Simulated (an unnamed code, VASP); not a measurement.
# ZrTeSe: VASP beside the unnamed code, part 2 of 2

Aim: how closely do two programs agree when they are given the same cell, functional and k mesh? The cell is taken from a series of runs on this material, whose earlier steps may have relaxed, scaled, displaced or heated it; both programs get it as it stands.

VASP 6.6.1 and the unnamed code.

So far: The starting structure; VASP: zone-centre phonons, PBE, pair 1.

### Step 3. The unnamed code: zone-centre phonons, PBE, pair 1

Level of this step: the unnamed code beside VASP: Kohn-Sham DFT, plane waves, PBE (unnamed code).

The unnamed code runs on its PAW soft_1 files.

The same cell, functional, mesh and smearing now go to the unnamed code, which takes its cutoff from its data sets.

The input, input.yaml:

```yaml
crystal:
  lattice:
    - [3.8889826561, 0.0, 0.0]
    - [-1.9444913281, 3.5026760859, 0.0]
    - [0.0, 0.0, 30.0]
  atoms:
    - { symbol: Zr, position: [0.0007012234, 0.0014024468, 0.3368443087] }
    - { symbol: Se, position: [0.3299167942, 0.6598335885, 0.3847691442] }
    - { symbol: Te, position: [0.6693819824, 0.3387639648, 0.2750532138] }
  periodic: [true, true, false]
kpoints:
  mp_grid: { grid: [12, 12, 1] }
hamiltonian:
  xc: pbe
  pseudopotentials: { kind: paw, paw: { folder: soft_1 } }
scf:
  occupations: { method: methfessel_paxton, width: 0.2 }
output:
  eigenvalues: true
phonons:
  method: dfpt
```

Run with:

```bash
> dft run input.yaml --threads 4 --pin off --max-ram 16384MiB --backend cpu --events-out ev --progress --plain --runs-dir out
```

Numbers of over 12 decimals in the logs are rounded to 6 here.

The program printed:

```text
zone centre: on kpoints.mp_grid the ground state, and the responses unless they are solved on pairs of k-points, stand on 43 of the mesh's 144 k-points, reduced under 2 symmetry operations, with k and −k counted as one. Each operation leaves every solved displacement unchanged or reverses it
Engine: dft, aarch64-unknown-linux-gnu
Pseudopotentials: kind: paw
Pseudopotential: Zr, paw, valence charge 12, recommended cutoff 420 eV (normal), soft_1/Zr.paw
Pseudopotential: Se, paw, valence charge 16, recommended cutoff 420 eV (normal), soft_1/Se.paw
Pseudopotential: Te, paw, valence charge 16, recommended cutoff 420 eV (normal), soft_1/Te.paw
Functional definition: PBE
  parameter kappa = 0.804
  parameter beta = 0.066725
  exchange = pbe_x(kappa = kappa, mu = beta*pi^2/3)
  correlation = pbe_c(beta = beta)
Crystal: 3 atoms, lattice volume = 408.655 Å³
Basis set: ecut = 420 eV, 8069 PW (Γ), exchange–correlation on 54×54×432 points (8 copies of the dense FFT grid, shifted against one another)
Bands: 27, of which v1, the nominal top of the filled ones, is band 22 counted from 1 (21 counted from 0)
Symmetry: 2 space group operations
k-points: 43 of 144 (time reversal used)
Non-local potential: Zr, projectors of the file, l = 0: 3, l = 1: 2, l = 2: 2, l = 3: 1
Non-local potential: Se, projectors of the file, l = 0: 2, l = 1: 2, l = 2: 3, l = 3: 1
Non-local potential: Te, projectors of the file, l = 0: 2, l = 1: 2, l = 2: 2, l = 3: 1
PAW form: soft (Blöchl's): semilocal exchange-correlation on the pseudo side does not see the compensation charge
PAW one-centre angular grid: Zr, 590 points (default); XC on 64 Gauss nodes
PAW one-centre angular grid: Se, 590 points (default); XC on 64 Gauss nodes
PAW one-centre angular grid: Te, 590 points (default); XC on 64 Gauss nodes
Initial density: superposition of atomic densities (neutral atoms: chi_scale 0, normalization atom)
Initial wavefunctions: pseudopotential atomic-orbital guess
Functional: x = pbe(κ = 0.804, μ = 0.219515), c = pbe(β = 0.066725)
SCF iter   1: F=—  HF=-16636.698895 eV  |F-HF|=—  |Δ(HF+E_count)|=         —  Δρ=1.50e-2  dr2=1.45e0  ethr=3.10e-3  ⟨swp⟩=12.7  Hψ=7700  notcnv=0
preconditioner: auto → LDOS  [insulator: Δε(μ)=0.244 eV  Ē_g=7.554 eV  σ=0.200 eV  W_gap=0.80  n_scr=38 (ndim 8)  ℏωp=7.3 eV  f_vac=0.754  D(μ)=0.16/eV (n_scr^D=2)  ε∞_Penn≈1.9  β→1.0]
SCF iter   2: F=—  HF=-16636.918127 eV  |F-HF|=—  |Δ(HF+E_count)|=   2.19e-1  S|Δr|=    0.00e0  Δρ=1.56e-2  dr2=2.20e0  ethr=3.10e-3  ⟨swp⟩=4.0  Hψ=3073  notcnv=0  defer=4
SCF iter   3: F=—  HF=-16636.344815 eV  |F-HF|=—  |Δ(HF+E_count)|=   5.73e-1  S|Δr|=    0.00e0  Δρ=2.26e-3  dr2=7.07e-2  ethr=3.10e-3  ⟨swp⟩=4.6  Hψ=3032  notcnv=0  defer=4
SCF iter   4: F=—  HF=-16636.340641 eV  |F-HF|=—  |Δ(HF+E_count)|=   4.17e-3  S|Δr|=    0.00e0  Δρ=1.09e-3  dr2=3.29e-2  ethr=1.61e-4  ⟨swp⟩=2.2  Hψ=1873  notcnv=0  defer=1
SCF iter   5: F=—  HF=-16636.337531 eV  |F-HF|=—  |Δ(HF+E_count)|=   3.11e-3  S|Δr|=    0.00e0  Δρ=3.93e-4  dr2=3.36e-3  ethr=7.48e-5  ⟨swp⟩=2.5  Hψ=1555  notcnv=0  defer=1
SCF iter   6: F=—  HF=-16636.336989 eV  |F-HF|=—  |Δ(HF+E_count)|=   5.42e-4  S|Δr|=    0.00e0  Δρ=1.29e-4  dr2=5.03e-5  ethr=7.65e-6  ⟨swp⟩=3.0  Hψ=1700  notcnv=0  defer=1
SCF iter   7: F=—  HF=-16636.337031 eV  |F-HF|=—  |Δ(HF+E_count)|=   4.24e-5  S|Δr|=    0.00e0  Δρ=4.75e-5  dr2=5.04e-6  ethr=1.14e-7  ⟨swp⟩=3.4  Hψ=2298  notcnv=0  defer=1
SCF iter   8: F=—  HF=-16636.337043 eV  |F-HF|=—  |Δ(HF+E_count)|=   1.19e-5  S|Δr|=    0.00e0  Δρ=1.30e-5  dr2=3.49e-7  ethr=1.15e-8  ⟨swp⟩=3.0  Hψ=2105  notcnv=0  defer=1
SCF iter   9: F=—  HF=-16636.337123 eV  |F-HF|=—  |Δ(HF+E_count)|=   7.94e-5  S|Δr|=    0.00e0  Δρ=2.50e-6  dr2=3.02e-8  ethr=7.92e-10  ⟨swp⟩=3.7  Hψ=2740  notcnv=0  defer=1
SCF iter  10: F=—  HF=-16636.337123 eV  |F-HF|=—  |Δ(HF+E_count)|=   1.20e-7  S|Δr|=    0.00e0  Δρ=7.22e-7  dr2=1.84e-9  ethr=6.85e-11  ⟨swp⟩=2.8  Hψ=2275  notcnv=0  defer=1
SCF iter  11: F=—  HF=-16636.337123 eV  |F-HF|=—  |Δ(HF+E_count)|=   1.35e-8  S|Δr|=    0.00e0  Δρ=2.06e-7  dr2=1.11e-10  ethr=4.17e-12  ⟨swp⟩=4.0  Hψ=2871  notcnv=0  defer=1
SCF iter  12: F=—  HF=-16636.337123 eV  |F-HF|=—  |Δ(HF+E_count)|=   2.49e-9  S|Δr|=    0.00e0  Δρ=5.69e-8  dr2=1.68e-11  ethr=1.00e-12  ⟨swp⟩=2.5  Hψ=1652  notcnv=0  defer=1
SCF iter  13: F=-16636.337123 eV  HF=-16636.337123 eV  |F-HF|=3.64e-12  |Δ(HF+E_count)|=  4.37e-10  S|Δr|=    0.00e0  Δρ=1.47e-8  dr2=4.11e-12  ethr=1.00e-12  ⟨swp⟩=13.7  Hψ=7712  notcnv=0
SCF 1 converged in 13 iterations: F = -16636.337123 eV  dr2 = 4.11e-12
  greatest PAW one-centre occupation: 1.000 electrons in one spin orbital (limit 2), on the Se atom at site 1 (counted from 0), in its partial waves of l = 2
DFPT response loops at Γ: preconditioner auto → none (partly filled bands, converged f_vac=0.762); β = 0.50; Broyden in place of MSR1
SCF converged after 13 iterations
Stability not checked: this state was not tested for a lower state beside it, because cold or Methfessel-Paxton smearing, or corrected tetrahedra, fill the levels in a way that the test cannot read (fill_not_monotonic; see scf.lower_state_search)
Free energy (F): -16636.337123 eV
Harris-Foulkes:  -16636.337123 eV  (|F-HF|=3.64e-12)
Internal energy: -16636.339437 eV  (E = F + TS)
E sigma→0 (E₀):  -16636.337701 eV
Entropy (-TS):   0.002314 eV (0.771 meV/atom)
Fermi energy:    -4.900631 eV
Step filling:    the computed levels leave a gap of 0.0257 eV = 0.1 smearing widths at the electron count; against every level under it full and every level over it empty, smearing changes F+E_penalty+E_count by +0.613 meV and its σ→0 estimate by +0.034 meV
--- Per-component energies (eV) ---
  E_band       = -1400.388048
  E_kinetic    = 596.458583
  E_local      = -79463.941383  (includes V_loc(G=0)·N_el)
  E_nonlocal   = -214.659578
  E_hartree    = 39367.960855
  E_xc         = -361.601366
  E_vxc        = -374.120367  (∫ρ·V_xc dr)
  E_paw        = -9765.924006  (= ΣΔE_a)
  E_vpaw       = -680.046629  (= ΣTr[D̂ρ^β])
  E_aug_tail   = -0.000310  (compensation charges beyond the density's cutoff)
  E_ewald      = 33205.367767
  E_smearing   = 0.002314  (= −TS)
  E_closure    = 0.000000  (closes the sum)
  Σ components = -16636.337123   (vs F -16636.337123, Δ=0.00e0)
--- Band table (eV; the first three rows and the last of 43) ---
  k-point 0: bands = [... 18 lower, -7.7764, -6.4143, -5.0170, -4.7757, -4.5131, -4.2767, -3.7453, -1.2863, ... 1 higher]
  k-point 1: bands = [... 18 lower, -7.7515, -6.2900, -5.6572, -5.0827, -4.3709, -3.9531, -3.5459, -1.6593, ... 1 higher]
  k-point 2: bands = [... 18 lower, -7.6917, -6.6843, -6.0513, -5.4689, -4.4488, -3.5410, -3.2668, -2.0940, ... 1 higher]
  k-point 42: bands = [... 18 lower, -8.0765, -7.5015, -7.2653, -6.6596, -3.9934, -3.4522, -2.8384, -1.9957, ... 1 higher]
--- Phonons (Γ-DFPT): 9 representative perturbations + reference, on 43 of 144 k-points (Σ response iterations 40) ---
  k mesh reduced under 2 symmetry operations, with k and −k counted as one. Each operation leaves every solved displacement unchanged or reverses it
  ASR residual: 6.850e-5 → 0.000e0 eV/Å²; symmetrization residual: 6.272e-5 eV/Å²
  ASR residual per site (eV/Å²): 6.85e-5 3.59e-5 3.84e-5
  Γ frequencies (cm⁻¹): 0.00 0.00 0.00 87.37 88.71 135.57 137.03 150.61 226.15
  non-analytic LO–TO correction: not included (Born effective charges unavailable; polar crystals: no LO–TO splitting at Γ)
```

Wall time 2.3 min (4 threads of Arm Neoverse V2, shared host); peak memory 2 GiB.

### Step 4. Differences

Known differences besides the potentials themselves: the unnamed code cuts the interaction across the vacuum, VASP repeats the sheet without a dipole correction; the data sets hold 44 valence electrons in the unnamed code (on its PAW soft_1 files) and 24 in VASP; the cutoff is 420 eV in the unnamed code and 500 eV in VASP. Total energies have different zeros and are not compared.

The two programs side by side:

```csv
quantity,unnamed code,VASP,difference
optical mode 1 (cm⁻¹),87.4,87.6,-0.29 %
optical mode 2 (cm⁻¹),88.7,89.3,-0.71 %
optical mode 3 (cm⁻¹),135.6,136.2,-0.48 %
optical mode 4 (cm⁻¹),137.0,137.9,-0.63 %
optical mode 5 (cm⁻¹),150.6,150.8,-0.13 %
optical mode 6 (cm⁻¹),226.2,226.1,+0.02 %
```

Modes are paired by rising frequency, not by their patterns, so a pair may set unlike modes beside each other; they are those without the splitting of longitudinal modes. Where the cell holds vacuum, a pressure given here is an average over it and none of the material.

### Step 5. VASP: zone-centre phonons, PBE, pair 2

Second derivatives magnify differences that forces hide, and they need a tight electronic threshold.

The input, INCAR:

```
SYSTEM = ZrTeSe
PREC = Accurate
ENCUT = 500
EDIFF = 1E-08
NELM = 120
ISMEAR = 1
SIGMA = 0.2
LREAL = .FALSE.
ALGO = Normal
GGA = PE
NBANDS = 18
LASPH = .TRUE.
LORBIT = 11
LWAVE = .FALSE.
LCHARG = .FALSE.
ISIF = 2
IBRION = 8
GGA_COMPAT = .FALSE.
NELMDL = -8
KPAR = 2
```

The input, POSCAR:

```
ZrTeSe
1.0
    4.0834317891      0.0000000000      0.0000000000
   -2.0417158946      3.3679577751      0.0000000000
    0.0000000000      0.0000000000     30.0000000000
Zr Se Te
1 1 1
Direct
    0.9986306342      0.9972612684      0.3368838432
    0.3380161660      0.6760323321      0.3844367705
    0.6633531998      0.3267063995      0.2753460530
```

The input, KPOINTS:

```
Automatic mesh
0
Gamma
12 12 1
0 0 0
```

The projector-augmented-wave data sets are Zr_sv, Se and Te (PBE family, release 64).

Run with:

```bash
> mpirun -np 2 vasp_std
```

The program printed:

```text
[... set-up lines as in an earlier step ...]
 entering main loop
       N       E                     dE             d eps       ncg     rms          rms(c)
DAV:   1     0.174266692326E+03    0.17427E+03   -0.90407E+03  1932   0.902E+02
DAV:   2     0.172140990915E+01   -0.17255E+03   -0.16846E+03  2142   0.204E+02
DAV:   3    -0.186215207729E+02   -0.20343E+02   -0.20289E+02  2686   0.678E+01
DAV:   4    -0.200056430691E+02   -0.13841E+01   -0.13814E+01  2488   0.129E+01
[...]
DAV:  28    -0.184806337960E+02   -0.10453E-06   -0.58825E-11  1586   0.895E-05    0.195E-05
DAV:  29    -0.184806338200E+02   -0.24016E-07    0.10518E-09  1360   0.320E-05    0.158E-05
DAV:  30    -0.184806338300E+02   -0.99546E-08    0.10965E-09  1244   0.184E-05
   1 F= -.18480634E+02 E0= -.18481617E+02  d E =0.295013E-02
 Linear response reoptimize wavefunctions to high precision
DAV:   1    -0.184806338340E+02   -0.40013E-08    0.11189E-09  1398   0.104E-05
DAV:   2    -0.184806338340E+02    0.14552E-10    0.11244E-09  1060   0.324E-06
[...]
RMM:  12    -0.439110128684E-01   -0.16306E-07    0.25025E-07  4088   0.283E-04    0.154E-05
RMM:  13    -0.439110428800E-01   -0.30012E-07   -0.29241E-07  4072   0.170E-04    0.101E-05
RMM:  14    -0.439110404637E-01    0.24163E-08    0.31137E-08  4122   0.101E-04    0.353E-06
 first order change of Fermi-energy   0.57336E-01
 force on displaced ion       3 direction 2 :   0.000  -2.416  -0.376
 Linear response progress:
  Degree of freedom:   9/  9
       N       E                     dE             d eps       ncg     rms          rms(c)
RMM:   1    -0.802027542616E-01   -0.80203E-01    0.14532E-03  3965   0.836E-01
RMM:   2    -0.760576039453E-01    0.41452E-02   -0.63240E-03  3274   0.302E-01    0.123E-01
RMM:   3    -0.760174326543E-01    0.40171E-04   -0.50271E-04  3192   0.104E-01    0.834E-02
RMM:   4    -0.760557772085E-01   -0.38345E-04   -0.16200E-04  3500   0.479E-02    0.547E-02
[...]
RMM:  16    -0.761075685831E-01   -0.40688E-07   -0.42947E-07  3799   0.822E-05    0.951E-06
RMM:  17    -0.761075864019E-01   -0.17819E-07   -0.23878E-07  4011   0.440E-05    0.582E-06
RMM:  18    -0.761075851550E-01    0.12469E-08   -0.20042E-08  3585   0.313E-05    0.397E-06
 first order change of Fermi-energy  -0.27862E+00
 force on displaced ion       3 direction 3 :   0.000  -0.389  -7.369
 Linear response finished
```

Hardware: 2 MPI ranks of Intel Xeon 6975P-C (Granite Rapids), shared host.

Parts of OUTCAR (step 5):

```text
  Total       -1.9046515     -0.3948641      0.0321213      0.0000000      0.0025254     -0.0000000
  in kB       -7.3962726     -1.5333631      0.1247356      0.0000000      0.0098069     -0.0000000
  external PRESSURE =      -2.9349667 kB  Pullay stress =       0.0000000 kB

 POSITION                                       TOTAL-FORCE (eV/Angst)
 -----------------------------------------------------------------------------------
      2.04172      3.35873     10.10652         0.000000     -0.000719     -0.000561
     -0.00000      2.27685     11.53310        -0.000000      0.001114      0.013236
      2.04172      1.10033      8.26038         0.000000     -0.000395     -0.012676
 -----------------------------------------------------------------------------------
    total drift:                                0.000000     -0.000038     -0.000036

[... 1 part as in an earlier step ...]

[... 1 further part left out ...]
```

### Step 6. The unnamed code: zone-centre phonons, PBE, pair 2

The same cell, functional, mesh and smearing now go to the unnamed code, which takes its cutoff from its data sets.

The cell is taken from a series of runs on this material, whose earlier steps may have relaxed, scaled, displaced or heated it; both programs get it as it stands.

input.yaml, the sections that differ from step 3:

```yaml
crystal:
  lattice:
    - [4.0834317891, 0.0, 0.0]
    - [-2.0417158946, 3.3679577751, 0.0]
    - [0.0, 0.0, 30.0]
  atoms:
    - { symbol: Zr, position: [-0.0013693658, -0.0027387316, 0.3368838432] }
    - { symbol: Se, position: [0.3380161661, 0.6760323321, 0.3844367705] }
    - { symbol: Te, position: [0.6633531997, 0.3267063995, 0.275346053] }
  periodic: [true, true, false]
# kpoints, hamiltonian, scf, output, phonons: as in step 3
```

Run with:

```bash
> dft run input.yaml --threads 4 --pin off --max-ram 16384MiB --backend cpu --events-out ev --progress --plain --runs-dir out
```

The program printed:

```text
[...]
Crystal: 3 atoms, lattice volume = 412.585 Å³
Basis set: ecut = 420 eV, 8105 PW (Γ), exchange–correlation on 60×60×432 points (8 copies of the dense FFT grid, shifted against one another)
Bands: 27, of which v1, the nominal top of the filled ones, is band 22 counted from 1 (21 counted from 0)
Symmetry: 2 space group operations
k-points: 43 of 144 (time reversal used)
[...]
k-point 2: bands = [... 18 lower, -7.9726, -6.5134, -5.9430, -5.8550, -4.3074, -3.7481, -3.3381, -2.0019, ... 1 higher]
  k-point 42: bands = [... 18 lower, -8.0436, -7.6038, -7.1905, -6.6388, -3.9358, -3.4384, -3.2478, -1.9109, ... 1 higher]
[...]
ASR residual: 5.410e-5 → 0.000e0 eV/Å²; symmetrization residual: 4.381e-5 eV/Å²
  ASR residual per site (eV/Å²): 5.41e-5 2.49e-5 3.98e-5
  Γ frequencies (cm⁻¹): 0.00 0.00 0.00 84.05 87.53 133.99 135.16 150.17 223.81
[...]
[key lines of the parts left out:]
SCF converged after 13 iterations
Free energy (F): -16636.320807 eV
Fermi energy:    -4.899032 eV
```

It took 2.7 min on 4 threads of Arm Neoverse V2, shared host; peak memory 2 GiB.

### Step 7. Side by side

What differs besides the data sets and the points named for the pairs above, as far as they apply: the data sets hold 44 valence electrons in the unnamed code (on its PAW soft_1 files) and 24 in VASP. Total energies have different zeros and are not compared.

Both answers:

```csv
quantity,unnamed code,VASP,difference
optical mode 1 (cm⁻¹),84.0,84.0,+0.03 %
optical mode 2 (cm⁻¹),87.5,87.7,-0.21 %
optical mode 3 (cm⁻¹),134.0,134.5,-0.38 %
optical mode 4 (cm⁻¹),135.2,135.8,-0.47 %
optical mode 5 (cm⁻¹),150.2,150.3,-0.09 %
optical mode 6 (cm⁻¹),223.8,223.7,+0.04 %
```

Modes are paired by rising frequency, not by their patterns, so a pair may set unlike modes beside each other; they are those without the splitting of longitudinal modes. Where the cell holds vacuum, a pressure given here is an average over it and none of the material.

### Step 8. Outcome

```yaml
r_m_s_difference_of_the_optical_zone_centre_modes_each_program_s_sorted_by_frequency_zone_centre_phonons_pbe_pair_1: 0.53 cm⁻¹
difference_in_optical_mode_2_zone_centre_phonons_pbe_pair_1: -0.7 %
r_m_s_difference_of_the_optical_zone_centre_modes_each_program_s_sorted_by_frequency_zone_centre_phonons_pbe_pair_2: 0.35 cm⁻¹
```

**Reading.** The r.m.s. difference of the optical zone-centre modes, each program's sorted by frequency is 0.53 cm⁻¹ (zone-centre phonons, PBE, pair 1). The data sets hold unlike numbers of valence electrons (44 in the unnamed code and 24 in VASP), so part of the differences may come from the potentials. Among the rows given in per cent, the largest difference of the zone-centre phonons, PBE, pair 1 pair is in optical mode 2, -0.7 %. Such differences can come from data sets, numerical settings and the points named under the comparisons, not from the functional's error against experiment.

[Lines on the potential files, build, host, timing and source positions are cut from VASP's logs without a mark.]

[Logs are printed without paths, hosts, clocks, repeated set-up lines and the standing remarks that a program may print on its own settings, such as how far it seeks lower states.]

[Hosts, paths, dates, database ids (printed as entryN), source tags and the programs' standing remarks are cut or masked in the printed files.]

[VASP runs that did not converge can be left out without a line of their own.]
